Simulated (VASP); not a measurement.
```yaml
crystal:
  lattice:
    - [0.00000, 3.14422, 3.14422]
    - [3.14422, 0.00000, 3.14422]
    - [3.14422, 3.14422, 0.00000]
  atoms:
    - { symbol: Ba, position: [0.00000, 0.00000, 0.00000] }
    - { symbol: F, position: [0.25000, 0.25000, 0.25000] }
    - { symbol: F, position: [0.75000, 0.75000, 0.75000] }
```

Method: PBE GGA, VASP's PBE PAW potentials (set 64) (plane waves; VASP 6.6.1). Numerical set-up: 600 eV cut-off, 6×6×6 Γ-centred mesh, Gaussian smearing of 0.050 eV, potentials Ba_sv F.

Stress in GPa, positive for a compressed cell; the cube axes lie along x, y and z, and the ions stay on their sites.

```tsv
strain	σxx	σyy	σzz
none	-0.22	-0.22	-0.22
εxx = +1.5 %, εyy = +1.5 %, εzz = +1.5 %	-2.35	-2.35	-2.35
εxx = -1.0 %, εyy = -1.0 %, εzz = -1.0 %	1.50	1.50	1.50
εzz = +0.5 %	-0.40	-0.40	-0.65
εxx = +1.5 %	-1.48	-0.74	-0.74
εzz = -0.5 %	-0.03	-0.03	0.21
```

Fit C11 and C12 to these rows, and predict the stress for εxx = -4.0 %, εzz = -4.0 %.

Least squares on Δσ_i = −C11 ε_i − C12 (ε_j + ε_k) over all components shown gives C11 = 83 GPa and C12 = 34 GPa, and so σxx, σyy, σzz = 4.48, 2.51, 4.48 GPa. The run gave 5.66, 3.70, 5.66 GPa; the difference holds the non-linear terms and numerical noise.

Left out are shears, moved atoms, failed runs and, from the fit, strains over 2.5 %.

The compound is BaF2 in the fluorite structure.
